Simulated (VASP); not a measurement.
These are PBE GGA, VASP's PBE PAW potentials (set 64) (plane waves; VASP) values and carry that method's errors.

VASP ran on this input.

POSCAR:
```
BP
1
    0.0000000000     2.2731460608     2.2731460608
    2.2731460608     0.0000000000     2.2731460608
    2.2731460608     2.2731460608     0.0000000000
B P
1 1
Direct
  0.0219959469  -0.0219959469   0.0219959469
  0.2500000000   0.2500000000   0.2500000000
```

INCAR:
```
SYSTEM = BP
PREC = Accurate
ENCUT = 600
EDIFF = 1E-7
NELM = 100
ALGO = Normal
LREAL = .FALSE.
LASPH = .TRUE.
ISMEAR = 0
SIGMA = 0.05
GGA = PE
LWAVE = .FALSE.
LCHARG = .FALSE.
ISIF = 2
```

**KPOINTS**
```
Automatic mesh
0
Gamma
10 10 10
0 0 0
```

POTCAR, in this order: B P (PBE.64 set). Program: vasp_std.

Output

OSZICAR:
```
       N       E                     dE             d eps       ncg     rms          rms(c)
DAV:   1     0.123444628858E+02    0.12344E+02   -0.44199E+03  2736   0.100E+03
DAV:   2    -0.132433730220E+02   -0.25588E+02   -0.24849E+02  4264   0.118E+02
DAV:   3    -0.135404992164E+02   -0.29713E+00   -0.29713E+00  3264   0.167E+01
DAV:   4    -0.135412470029E+02   -0.74779E-03   -0.74779E-03  4408   0.837E-01
DAV:   5    -0.135412473222E+02   -0.31931E-06   -0.31931E-06  3296   0.145E-02    0.719E+00
DAV:   6    -0.129357676215E+02    0.60548E+00   -0.16553E+00  3008   0.703E+00    0.391E+00
DAV:   7    -0.128465787562E+02    0.89189E-01   -0.25061E-01  4224   0.309E+00    0.131E+00
DAV:   8    -0.128383233752E+02    0.82554E-02   -0.28907E-02  2968   0.117E+00    0.219E-01
DAV:   9    -0.128386292193E+02   -0.30584E-03   -0.51506E-04  4160   0.209E-01    0.123E-01
DAV:  10    -0.128388262374E+02   -0.19702E-03   -0.30375E-04  3040   0.138E-01    0.278E-02
DAV:  11    -0.128388357408E+02   -0.95035E-05   -0.12046E-05  4144   0.305E-02    0.310E-02
DAV:  12    -0.128388367610E+02   -0.10202E-05   -0.37222E-06  2960   0.131E-02    0.805E-03
DAV:  13    -0.128388366402E+02    0.12085E-06   -0.11135E-07  2928   0.267E-03    0.346E-03
DAV:  14    -0.128388366985E+02   -0.58354E-07   -0.36267E-08  1392   0.142E-03
   1 F= -.12838837E+02 E0= -.12838837E+02  d E =-.166468E-10
```

### OUTCAR
```
------------------------ aborting loop because EDIFF is reached ----------------------------------------
  FORCE on cell =-STRESS in cart. coord.  units (eV):
  Direction    XX          YY          ZZ          XY          YZ          ZX
  --------------------------------------------------------------------------------------
  Total        0.1804391      0.0172970      0.1804391      0.0000000      0.0000000      0.7113340
  in kB       12.3063506      1.1796958     12.3063506      0.0000000      0.0000000     48.5145618
  external PRESSURE =       8.5974657 kB  Pullay stress =       0.0000000 kB
  volume of cell :       23.49
      direct lattice vectors                 reciprocal lattice vectors
     0.000000000  2.273146061  2.273146061    -0.219959469  0.219959469  0.219959469
     2.273146061  0.000000000  2.273146061     0.219959469 -0.219959469  0.219959469
     2.273146061  2.273146061  0.000000000     0.219959469  0.219959469 -0.219959469
 POSITION                                       TOTAL-FORCE (eV/Angst)
 -----------------------------------------------------------------------------------
      2.27315      0.10000      2.27315        -0.000000     -1.861783     -0.000000
      1.13657      1.13657      1.13657         0.000000      1.861783      0.000000
 -----------------------------------------------------------------------------------
    total drift:                               -0.000000     -0.000003     -0.000000
  FREE ENERGIE OF THE ION-ELECTRON SYSTEM (eV)
  ---------------------------------------------------
  free  energy   TOTEN  =       -12.8388366985 eV

  energy  without entropy=      -12.8388366985  energy(sigma->0) =      -12.83883670
```
(Selected blocks of OUTCAR.)

The compound is BP in the zinc blende structure. This cell was strained or had an atom moved on purpose.
